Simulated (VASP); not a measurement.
# ScPt3 (Pm-3m) in VASP: notebook

Runs on ScPt3. Level: PBEsol. Tasks: single point.

Program: VASP 6.6.1. These are calculated values, not measurements. Logs are shortened: lines on timing, memory, paths and dates and some standing lists are left out, and cuts for length are marked.

### Step 1. The cell of the first run

The structure is cubic, space group Pm-3m (No. 221). Conventional cell: a = 3.898 Å, b = 3.898 Å, c = 3.898 Å, α = 90.00°, β = 90.00°, γ = 90.00°. Sc (site symmetry m-3m) has 12 Pt at 2.76 Å within 3.6 Å. Within 3.6 Å of Pt (site symmetry 4/mmm) lie 4 Sc at 2.76 Å and 8 Pt at 2.76 Å.

### Step 2. Single point, PBEsol (14.81 Å³/atom)

File INCAR:

```
SYSTEM = ScPt3
ALGO = Fast
EDIFF = 1E-7
ENCUT = 520
GGA = PS
ISIF = 2
ISMEAR = 0
LASPH = .TRUE.
LCHARG = .FALSE.
LREAL = .FALSE.
LWAVE = .FALSE.
NBANDS = 28
NELM = 80
PREC = Accurate
SIGMA = 0.05
```

File KPOINTS:

```
k-points
0
G
  8 8 8
  0 0 0
```

File POSCAR:

```
ScPt3
1.0
    3.8980757151      0.0000000000      0.0000000000
    0.0000000000      3.8980757151      0.0000000000
    0.0000000000      0.0000000000      3.8980757151
Sc Pt
1 3
Direct
    0.0000000000      0.0000000000      0.0000000000
    0.0000000000      0.5000000000      0.5000000000
    0.5000000000      0.5000000000      0.0000000000
    0.5000000000      0.0000000000      0.5000000000
```

Potentials or basis: VASP PAW PBE potentials, release 64 (Sc_sv, Pt).

Command:

```console
> cat potpaw_PBE.64/Sc_sv/POTCAR potpaw_PBE.64/Pt/POTCAR > POTCAR
> mpirun -np 1 vasp_std > vasp.out
```

OUTCAR:

```text
SYSTEM = ScPt3
   EDIFF = 1E-7
   ENCUT = 520
   GGA = PS
   ISIF = 2
   ISMEAR = 0
   LASPH = .TRUE.
   LREAL = .FALSE.
   NELM = 80
   PREC = Accurate

 ion  position               nearest neighbor table
   1  0.000  0.000  0.000-   2 2.76   3 2.76   4 2.76   2 2.76   4 2.76   2 2.76   3 2.76   2 2.76
                             3 2.76   4 2.76   4 2.76   3 2.76
   2  0.000  0.500  0.500-   1 2.76   3 2.76   4 2.76   1 2.76   3 2.76   1 2.76   4 2.76   1 2.76
                             3 2.76   4 2.76   3 2.76   4 2.76
   3  0.500  0.500  0.000-   1 2.76   2 2.76   4 2.76   2 2.76   4 2.76   1 2.76   4 2.76   4 2.76
                             1 2.76   2 2.76   2 2.76   1 2.76
   4  0.500  0.000  0.500-   1 2.76   2 2.76   3 2.76   1 2.76   3 2.76   2 2.76   3 2.76   3 2.76
                             1 2.76   2 2.76   1 2.76   2 2.76

  LATTYP: Found a simple cubic cell.
 ALAT       =     3.8980757151

  Lattice vectors:

 A1 = (   3.8980757151,   0.0000000000,   0.0000000000)
 A2 = (   0.0000000000,   3.8980757151,   0.0000000000)
 A3 = (   0.0000000000,   0.0000000000,   3.8980757151)

Analysis of symmetry for initial positions (statically):
=====================================================================
 Subroutine PRICEL returns:
 Original cell was already a primitive cell.

 Routine SETGRP: Setting up the symmetry group for a
 simple cubic supercell.

 Subroutine GETGRP returns: Found 48 space group operations
 (whereof 48 operations were pure point group operations)
 out of a pool of 48 trial point group operations.

The static configuration has the point symmetry O_h .

Analysis of symmetry for dynamics (positions and initial velocities):
=====================================================================
 Subroutine PRICEL returns:
 Original cell was already a primitive cell.

 Routine SETGRP: Setting up the symmetry group for a
 simple cubic supercell.

 Subroutine GETGRP returns: Found 48 space group operations
 (whereof 48 operations were pure point group operations)
 out of a pool of 48 trial point group operations.

The dynamic configuration has the point symmetry O_h .

 Subroutine INISYM returns: Found 48 space group operations
 (whereof 48 operations are pure point group operations),
 and found     1 'primitive' translations

----------------------------------------------------------------------------------------

                                     Primitive cell

  volume of cell :      59.2312

  direct lattice vectors                    reciprocal lattice vectors
     3.898075715  0.000000000  0.000000000     0.256536833  0.000000000  0.000000000
     0.000000000  3.898075715  0.000000000     0.000000000  0.256536833  0.000000000
     0.000000000  0.000000000  3.898075715     0.000000000  0.000000000  0.256536833

  length of vectors
     3.898075715  3.898075715  3.898075715     0.256536833  0.256536833  0.256536833

  position of ions in fractional coordinates (direct lattice)
     0.000000000  0.000000000  0.000000000
     0.000000000  0.500000000  0.500000000
     0.500000000  0.500000000  0.000000000
     0.500000000  0.000000000  0.500000000

  ion indices of the primitive-cell ions
   primitive index   ion index
                 1           1
                 2           2
                 3           3
                 4           4

----------------------------------------------------------------------------------------

 KPOINTS: k-points

Automatic generation of k-mesh.
 Grid dimensions read from file:
 generate k-points for:    8    8    8

 Generating k-lattice:

  Cartesian coordinates                     Fractional coordinates (reciprocal lattice)
     0.032067104  0.000000000  0.000000000     0.125000000  0.000000000  0.000000000
     0.000000000  0.032067104  0.000000000     0.000000000  0.125000000  0.000000000
     0.000000000  0.000000000  0.032067104     0.000000000  0.000000000  0.125000000

  Length of vectors
     0.032067104  0.032067104  0.032067104

  Shift w.r.t. Gamma in fractional coordinates (k-lattice)
     0.000000000  0.000000000  0.000000000

 Subroutine IBZKPT returns following result:
 ===========================================

 Found     35 irreducible k-points:

 Following reciprocal coordinates:
            Coordinates               Weight
  0.000000  0.000000  0.000000      1.000000
  0.125000  0.000000  0.000000      6.000000
  0.250000  0.000000  0.000000      6.000000
  0.375000  0.000000  0.000000      6.000000
  0.500000  0.000000  0.000000      3.000000
  0.125000  0.125000  0.000000     12.000000
[... 16 lines left out ...]
  0.375000  0.375000  0.125000     24.000000
  0.500000  0.375000  0.125000     24.000000
 [... further k-points ...]
   k-points           NKPTS =     35   k-points in BZ     NKDIM =     35   number of bands    NBANDS=     28
   number of dos      NEDOS =    301   number of ions     NIONS =      4
   total plane-waves  NPLWV =  27000
   dimension x,y,z NGX =    30 NGY =   30 NGZ =   30
   dimension x,y,z NGXF=    60 NGYF=   60 NGZF=   60
   ions per type =               1   3
   NGX,Y,Z   is equivalent  to a cutoff of  12.79, 12.79, 12.79 a.u.
   NGXF,Y,Z  is equivalent  to a cutoff of  25.59, 25.59, 25.59 a.u.
 SYSTEM =  ScPt3
   PREC   = accura    normal or accurate (medium, high low for compatibility)
   ISTART =      0    job   : 0-new  1-cont  2-samecut
   ICHARG =      2    charge: 1-file 2-atom 10-const
   ISPIN  =      1    spin polarized calculation?
   LNONCOLLINEAR =      F non collinear calculations
   LSORBIT =      F    spin-orbit coupling
   LASPH  =      T    aspherical Exc in radial PAW
   ENCUT  =  520.0 eV  38.22 Ry    6.18 a.u.   7.25  7.25  7.25*2*pi/ulx,y,z
   NELM   =     80;   NELMIN=  2; NELMDL= -5     # of ELM steps
   EDIFF  = 0.1E-06   stopping-criterion for ELM
   LREAL  =      F    real-space projection
   EDIFFG = 0.1E-05   stopping-criterion for IOM
   NSW    =      0    number of steps for IOM
   IBRION =     -1    ionic relax: 0-MD 1-quasi-New 2-CG
   NFREE  =      0    steps in history (QN), initial steepest desc. (CG)
   ISIF   =      2    stress and relaxation
   ISYM   =      2    0-nonsym 1-usesym 2-fastsym
   POTIM  = 0.5000    time-step for ionic-motion
   TEBEG  =    0.0;   TEEND  =   0.0 temperature during run
   PSTRESS=    0.0 pullay stress
   NELECT =      41.0000    total number of electrons
   NUPDOWN=      -1.0000    fix difference up-down
   EMIN   =  10.00;   EMAX   =-10.00  energy-range for DOS
   EFERMI =   0.00;   METHOD = LEGACY
   ISMEAR =     0;   SIGMA  =   0.05  broadening in eV -4-tet -1-fermi 0-gaus
   EFERMI_NEDOS =   21; number of points for ismear=-14 and -15
   IALGO  =     68    algorithm
   IMIX   =      4    mixing-type and parameters
     AMIX     =   0.40;   BMIX     =  1.00
     AMIX_MAG =   1.60;   BMIX_MAG =  1.00
  volume/ion in A,a.u.               =      14.81        99.93
  Fermi-wavevector in a.u.,A,eV,Ry     =   1.448169  2.736642 28.534040  2.097193
  Thomas-Fermi vector in A             =   2.566040
   LORBIT       =      0    0 simple, 1 ext, 2 COOP (PROOUT), +10 PAW based schemes
   GGA     = PS    functional components
   LHFCALC =     F    Hartree Fock is set to
   AEXX    =    0.0000 exact exchange contribution
   IVDW    =     0    specifies the selected vdW correction
   LEPSILON=     F    determine dielectric tensor
   LRPA    =     F    only Hartree local field effects (RPA)
 non-spin polarized calculation
 RMM-DIIS sequential band-by-band and
 Gauss-broadening in eV      SIGMA  =   0.05
  energy-cutoff  :      520.00
  volume of cell :       59.23
 maximum number of plane-waves:      1628
 NGX is ok and might be reduce to    30
   NGX = 15   NGY = 15   NGZ = 15

 number of electron      40.9999994 magnetization

 Free energy of the ion-electron system (eV)
  ---------------------------------------------------
  ext. energy  EPLUGINS =         0.00000000
  ---------------------------------------------------
  free energy    TOTEN  =       -31.63909929 eV

  energy without entropy =      -31.63417599  energy(sigma->0) =      -31.63663764

 E-fermi :  10.2786     XC(G=0): -13.3833

 val. band max:       10.2767649853   @ k =   0.3750   0.1250   0.1250
 cond. band min:      10.2863184899   @ k =   0.5000   0.3750   0.3750
 fundamental gap:      0.0095535047
 Fermi energy:        10.2785650302

 k-point     1 :       0.0000    0.0000    0.0000
  band No.  band energies     occupation
      1     -38.2530      2.00000
      2     -17.0367      2.00000
      3     -17.0367      2.00000
      4     -17.0367      2.00000
      5       0.7390      2.00000
      6       3.5208      2.00000
[... 20 lines left out ...]
     27      15.0324      0.00000
     28      15.0324      0.00000

 k-point     2 :       0.1250    0.0000    0.0000
  band No.  band energies     occupation
      1     -38.2523      2.00000
      2     -17.0482      2.00000
      3     -17.0385      2.00000
      4     -17.0385      2.00000
      5       0.9509      2.00000
      6       3.6544      2.00000
[... 20 lines left out ...]
     27      15.3539      0.00000
     28      15.3539      0.00000

 k-point     3 :       0.2500    0.0000    0.0000
  band No.  band energies     occupation
      1     -38.2504      2.00000
      2     -17.0756      2.00000
      3     -17.0429      2.00000
      4     -17.0429      2.00000
      5       1.5536      2.00000
      6       4.0051      2.00000
[... 20 lines left out ...]
     27      16.5386      0.00000
     28      16.5390      0.00000

 k-point     4 :       0.3750    0.0000    0.0000
  band No.  band energies     occupation
      1     -38.2486      2.00000
      2     -17.1028      2.00000
      3     -17.0472      2.00000
      4     -17.0472      2.00000
      5       2.4011      2.00000
      6       4.2788      2.00000
[... 578 lines left out ...]
     27      16.2753      0.00000
     28      16.8745      0.00000

 k-point    23 :       0.3750    0.3750    0.1250
  band No.  band energies     occupation
      1     -38.2463      2.00000
      2     -17.0910      2.00000
      3     -17.0819      2.00000
      4     -17.0585      2.00000
      5       3.5456      2.00000
      6       4.6232      2.00000
[... 20 lines left out ...]
     27      15.7087      0.00000
     28      16.2298      0.00000

 k-point    24 :       0.5000    0.3750    0.1250
  band No.  band energies     occupation
      1     -38.2460      2.00000
      2     -17.0923      2.00000
      3     -17.0842      2.00000
      4     -17.0597      2.00000
      5       3.9425      2.00000
      6       4.3251      2.00000
[... 20 lines left out ...]
     27      15.7824      0.00000
     28      15.9362      0.00000

 [... further k-points ...]
[... 5 lines left out ...]
  --------------------------------------------------------------------------------------
  -------------------------------------------------------------------------------------
  Total        3.8002849      3.8002849      3.8002849      0.0000000      0.0000000     -0.0000000
  in kB      102.7959319    102.7959319    102.7959319      0.0000000      0.0000000     -0.0000000
  external PRESSURE =     102.7959319 kB  Pullay stress =       0.0000000 kB

 VOLUME and BASIS-vectors are now :
 -----------------------------------------------------------------------------
  energy-cutoff  :      520.00
  volume of cell :       59.23
      direct lattice vectors                 reciprocal lattice vectors
     3.898075715  0.000000000  0.000000000     0.256536833  0.000000000  0.000000000
     0.000000000  3.898075715  0.000000000     0.000000000  0.256536833  0.000000000
     0.000000000  0.000000000  3.898075715     0.000000000  0.000000000  0.256536833

 POSITION                                       TOTAL-FORCE (eV/Angst)
 -----------------------------------------------------------------------------------
      0.00000      0.00000      0.00000         0.000000      0.000000      0.000000
      0.00000      1.94904      1.94904         0.000000      0.000000      0.000000
      1.94904      1.94904      0.00000         0.000000      0.000000      0.000000
      1.94904      0.00000      1.94904         0.000000      0.000000      0.000000
 -----------------------------------------------------------------------------------
    total drift:                                0.000000      0.000000     -0.000000

  FREE ENERGIE OF THE ION-ELECTRON SYSTEM (eV)
  ---------------------------------------------------
  free  energy   TOTEN  =       -31.6390992924 eV

  energy  without entropy=      -31.6341759905  energy(sigma->0) =      -31.63663764
```

Run time: 40 s. Hardware: 1 thread of Intel Xeon 6975P-C (Granite Rapids), shared host; peak memory 0.19 GiB.

What came out:

```
Free energy            : -31.6391 eV
Pressure               : 10.3 GPa
Band gap on the k mesh : zero (an odd number of electrons rules out a gap without spin polarisation)
```

Levels at points of the mesh, in eV from the Fermi level:
```
           k point  band 17  band 18  band 19  band 20  band 21  band 22  band 23  band 24
(0.00, 0.00, 0.00)     0.05     0.56     0.56     0.56     2.47     2.47     2.47     3.59
(0.50, 0.00, 0.00)    -2.10    -2.10    -2.07    -0.82     0.57     1.79     1.79     2.88
(0.50, 0.50, 0.00)    -2.56    -2.56    -1.76    -1.72    -1.25     2.12     2.12     2.44
(0.50, 0.50, 0.50)    -0.52     0.09     0.09     0.09     0.38     0.38     0.38     2.84
```

Caveat: the cell stands under pressure; the PAW data sets were made with another functional, which shifts forces and pressure a little; spin-orbit coupling is left out, which moves the levels of the heavy elements.

### Step 3. Single point, PBEsol (15.12 Å³/atom)

This run uses another cell than the first one, of 15.12 Å³/atom.

File INCAR:

```
ALGO     = Normal         # electronic algorithm
EDIFF    = 1E-7           # SCF threshold, eV
ENCUT    = 520            # plane-wave cutoff, eV
GGA      = PS             # functional
ISIF     = 2              # what is computed and relaxed
ISMEAR   = 0              # smearing method
LASPH    = True           # aspherical terms in the spheres
LCHARG   = True           # write CHGCAR
LELF     = True           # ELF
LREAL    = False          # projectors in reciprocal space
LVHAR    = True         
LWAVE    = False          # write WAVECAR
NBANDS   = 28             # bands
NELM     = 80             # most SCF steps
PREC     = Accurate       # precision mode
SIGMA    = 0.05           # smearing width, eV
```

File KPOINTS:

```
k-points
0
Gamma
  8 8 8
```

File POSCAR:

```
ScPt3
1.0
    3.9249598455      0.0000000000      0.0000000000
    0.0000000000      3.9249598455      0.0000000000
    0.0000000000      0.0000000000      3.9249598455
Sc Pt
1 3
Direct
    0.0000000000      0.0000000000      0.0000000000
    0.0000000000      0.5000000000      0.5000000000
    0.5000000000      0.5000000000      0.0000000000
    0.5000000000      0.0000000000      0.5000000000
```

Potentials or basis: VASP PAW PBE potentials, release 64 (Sc_sv, Pt).

Command:

```console
> cat potpaw_PBE.64/Sc_sv/POTCAR potpaw_PBE.64/Pt/POTCAR > POTCAR
> mpirun -np 1 vasp_std > vasp.out
```

It took 27 s on 1 thread of Intel Xeon 6975P-C (Granite Rapids), shared host; peak memory 0.2 GiB.

It converged, with:

* Free energy: -31.6978 eV
* Pressure: 4.8 GPa
* Band gap on the k mesh: zero (an odd number of electrons rules out a gap without spin polarisation)

Levels at points of the mesh, in eV from the Fermi level:
```csv
k point,band 16,band 17,band 18,band 19,band 20,band 21,band 22,band 23,band 24,band 25
"(0.00, 0.00, 0.00)",-1.04,0.04,0.54,0.54,0.54,2.46,2.46,2.46,3.51,3.51
"(0.50, 0.00, 0.00)",-2.49,-2.03,-2.03,-2.00,-0.80,0.54,1.79,1.79,2.84,2.95
"(0.50, 0.50, 0.00)",-2.57,-2.48,-2.48,-1.70,-1.67,-1.18,2.06,2.06,2.42,2.42
"(0.50, 0.50, 0.50)",-2.21,-0.44,0.08,0.08,0.08,0.39,0.39,0.39,2.77,2.77
```

Caveat: the cell stands under pressure; the PAW data sets were made with another functional, which shifts forces and pressure a little; spin-orbit coupling is left out, which moves the levels of the heavy elements.

(Part 1 of 2 ends here.)
